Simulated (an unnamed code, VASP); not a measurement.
# GaC in two plane-wave programs, part 2 of 2

One calculation is typed for both programs; each brings its own data sets. How far apart do they land? The cell is generated by rule, not measured, and may not be a known phase. The cell is taken from a series of runs on this material, whose earlier steps may have relaxed, scaled, displaced or heated it; both programs get it as it stands.

VASP 6.6.1 and the unnamed code.

So far. Step 5 (VASP: single point, PBEsol, pair 2): The run ends at a pressure of -1.77 GPa.

## Step 6: unnamed code: single point, PBEsol, pair 2

Level of this step: the unnamed code beside VASP: Kohn-Sham DFT, plane waves, PBEsol (unnamed code).

The same cell, functional, mesh and smearing now go to the unnamed code, which takes its cutoff from its data sets.

The cell is taken from a series of runs on this material, whose earlier steps may have relaxed, scaled, displaced or heated it; both programs get it as it stands.

input.yaml

```yaml
crystal:
  lattice:
    - [2.7858292992, 0.0, 0.0]
    - [0.0, 2.7858292992, 0.0]
    - [0.0, 0.0, 2.7858292992]
  atoms:
    - { symbol: Ga, position: [0.0, 0.0, 0.0] }
    - { symbol: C, position: [0.5, 0.5, 0.5] }
kpoints:
  mp_grid: { grid: [16, 16, 16] }
hamiltonian:
  xc: pbesol
scf:
  occupations: { method: methfessel_paxton, width: 0.15 }
output:
  forces: true
  stress: true
  eigenvalues: true
```

The run is started by

```console
$ dft run input.yaml --threads 4 --pin off --max-ram 8192MiB --backend cpu --events-out ev --progress --plain --runs-dir out
```

Numbers of over 12 decimals in the logs are rounded to 6 here.

The program printed:

```text
[...]
Crystal: 2 atoms, lattice volume = 21.620 Å³
Basis set: ecut = 420 eV, 437 PW (Γ), exchange–correlation on 40×40×40 points (8 copies of the dense FFT grid, shifted against one another)
Bands: 13, of which v1, the nominal top of the filled ones, is band 9 counted from 1 (8 counted from 0)
Symmetry: 48 space group operations
[...]
k-points: 165 of 4096
[...]
--- Band table (eV; the first three rows and the last of 165) ---
  k-point 0: bands = [... 5 lower, -2.6017, 11.8777, 11.8777, 11.8777, 13.3765, 20.9354, 20.9354, 25.9889]
  k-point 1: bands = [... 5 lower, -2.6012, 11.1667, 11.9327, 11.9327, 13.8385, 20.9997, 21.1288, 25.8441]
  k-point 2: bands = [... 5 lower, -2.5997, 9.8727, 12.0942, 12.0942, 14.4727, 21.1931, 21.4818, 25.4220]
  k-point 164: bands = [... 5 lower, 5.0272, 9.8631, 9.8631, 9.8631, 13.0193, 13.0193, 13.0193, 14.3029]
[key lines of the parts left out:]
SCF converged after 6 iterations
Free energy (F): -3986.130883 eV
Fermi energy:    12.195261 eV
P = ⅓ Tr σ = -2.0886 GPa (-20.886 kbar)
```

The job ended after 0.71 s (4 threads of Arm Neoverse V2, shared host; peak memory 0.33 GiB).

The run ends at a pressure of -2.09 GPa.

## Step 7: Comparison

Compared:

| quantity | unnamed code | VASP | difference |
| --- | --- | --- | --- |
| pressure (GPa) | -2.09 | -1.77 | -0.32 |

## Step 8: VASP: single point, PBEsol, pair 3

A single point takes one fixed geometry, so differences don't come from the geometry; what else differs is listed under the comparison. The cell compared in this pair holds 20.98 Å³, against 21.62 Å³ for the pair before.

INCAR

```
SYSTEM = GaC
PREC = Accurate
ENCUT = 600
EDIFF = 1E-06
NELM = 120
ISMEAR = 1
SIGMA = 0.15
LREAL = .FALSE.
ALGO = Normal
GGA = PS
NBANDS = 14
LORBIT = 11
LWAVE = .FALSE.
LCHARG = .FALSE.
ISIF = 2
LASPH = .TRUE.
GGA_COMPAT = .FALSE.
```

POSCAR

```
GaC
1.0
    2.7581077657      0.0000000000      0.0000000000
    0.0000000000      2.7581077657      0.0000000000
    0.0000000000      0.0000000000      2.7581077657
Ga C
1 1
Direct
    0.0000000000      0.0000000000      0.0000000000
    0.5000000000      0.5000000000      0.5000000000
```

KPOINTS

```
Automatic mesh
0
Gamma
16 16 16
0 0 0
```

PAW data sets: Ga_d and C (PBE family, release 64).

The run is started by

```console
$ mpirun -np 1 vasp_std
```

The program printed:

```text
[... set-up lines as in an earlier step ...]
 entering main loop
       N       E                     dE             d eps       ncg     rms          rms(c)
DAV:   1     0.670187113513E+02    0.67019E+02   -0.89310E+03  5168   0.227E+03
DAV:   2    -0.552489475195E+01   -0.72544E+02   -0.68083E+02  5180   0.331E+02
DAV:   3    -0.973909699811E+01   -0.42142E+01   -0.41380E+01  5352   0.638E+01
DAV:   4    -0.978991994979E+01   -0.50823E-01   -0.50787E-01  5416   0.685E+00
[...]
DAV:  10    -0.923609159799E+01    0.10080E-04   -0.59088E-05  5254   0.796E-02    0.619E-03
DAV:  11    -0.923609012586E+01    0.14721E-05   -0.27174E-06  5250   0.188E-02    0.199E-03
DAV:  12    -0.923609037994E+01   -0.25408E-06   -0.18684E-07  2700   0.545E-03
   1 F= -.92360904E+01 E0= -.92362036E+01  d E =0.339726E-03
```

Parts of OUTCAR (step 8):

```text
  Total        0.3416125      0.3416125      0.3416125      0.0000000     -0.0000000      0.0000000
  in kB       26.0861871     26.0861871     26.0861871      0.0000000     -0.0000000      0.0000000
  external PRESSURE =      26.0861871 kB  Pullay stress =       0.0000000 kB

 POSITION                                       TOTAL-FORCE (eV/Angst)
 -----------------------------------------------------------------------------------
      0.00000      0.00000      0.00000         0.000000      0.000000      0.000000
      1.37905      1.37905      1.37905         0.000000      0.000000      0.000000
 -----------------------------------------------------------------------------------
    total drift:                                0.000000      0.000000      0.000000

  FREE ENERGIE OF THE ION-ELECTRON SYSTEM (eV)
  ---------------------------------------------------
  free  energy   TOTEN  =        -9.2360903799 eV

  energy  without entropy=       -9.2364301057  energy(sigma->0) =       -9.23620362

[... 1 part as in an earlier step ...]

[... 2 further parts left out ...]
[key lines of the parts left out:]
E-fermi :   8.0107
```

The run ends at a pressure of 2.61 GPa.

## Step 9: unnamed code: single point, PBEsol, pair 3

The same cell, functional, mesh and smearing now go to the unnamed code, which takes its cutoff from its data sets.

The cell is taken from a series of runs on this material, whose earlier steps may have relaxed, scaled, displaced or heated it; both programs get it as it stands.

input.yaml, the sections that differ from step 6:

```yaml
crystal:
  lattice:
    - [2.7581077657, 0.0, 0.0]
    - [0.0, 2.7581077657, 0.0]
    - [0.0, 0.0, 2.7581077657]
  atoms:
    - { symbol: Ga, position: [0.0, 0.0, 0.0] }
    - { symbol: C, position: [0.5, 0.5, 0.5] }
# kpoints, hamiltonian, scf, output: as in step 6
```

The run is started by

```console
$ dft run input.yaml --threads 4 --pin off --max-ram 8192MiB --backend cpu --events-out ev --progress --plain --runs-dir out
```

The program printed:

```text
[...]
Crystal: 2 atoms, lattice volume = 20.981 Å³
Basis set: ecut = 420 eV, 437 PW (Γ), exchange–correlation on 40×40×40 points (8 copies of the dense FFT grid, shifted against one another)
Bands: 13, of which v1, the nominal top of the filled ones, is band 9 counted from 1 (8 counted from 0)
Symmetry: 48 space group operations
[...]
k-points: 165 of 4096
[...]
--- Band table (eV; the first three rows and the last of 165) ---
  k-point 0: bands = [... 5 lower, -2.1290, 12.3509, 12.3509, 12.3509, 14.1812, 21.4990, 21.4990, 26.8868]
  k-point 1: bands = [... 5 lower, -2.1284, 11.6685, 12.4084, 12.4084, 14.6056, 21.5641, 21.7120, 26.7348]
  k-point 2: bands = [... 5 lower, -2.1267, 10.3611, 12.5761, 12.5761, 15.2266, 21.7596, 22.1229, 26.2893]
  k-point 164: bands = [... 5 lower, 5.5623, 10.2893, 10.2893, 10.2893, 13.4793, 13.4793, 13.4793, 15.0628]
[key lines of the parts left out:]
SCF converged after 6 iterations
Free energy (F): -3986.130779 eV
Fermi energy:    12.710824 eV
P = ⅓ Tr σ = 2.2613 GPa (22.613 kbar)
```

It took 0.7 s on 4 threads of Arm Neoverse V2, shared host; peak memory 0.33 GiB.

The run ends at a pressure of 2.26 GPa.

## Step 10: Side by side

The two programs side by side:

| quantity | unnamed code | VASP | difference |
| --- | --- | --- | --- |
| pressure (GPa) | 2.26 | 2.61 | -0.35 |

## Step 11: What came out

- difference in pressure (single point, PBEsol, pair 1): -0.36 GPa
- difference in pressure (single point, PBEsol, pair 2): -0.32 GPa
- difference in pressure (single point, PBEsol, pair 3): -0.35 GPa

**Reading.** The difference in pressure is -0.36 GPa (single point, PBEsol, pair 1), within the 1 GPa picked in this series as the mark of a large difference. 2 further pairs of this series are not shown here. Such differences can come from data sets, numerical settings and the points named under the comparisons, not from the functional's error against experiment.

[Lines on the potential files, build, host, timing and source positions are cut from VASP's logs without a mark.]

[Logs are printed without paths, hosts, clocks, repeated set-up lines and the standing remarks that a program may print on its own settings, such as how far it seeks lower states.]

[Hosts, paths, dates, database ids (printed as entryN), source tags and the programs' standing remarks are cut or masked in the printed files.]

[VASP runs that did not converge can be left out without a line of their own.]
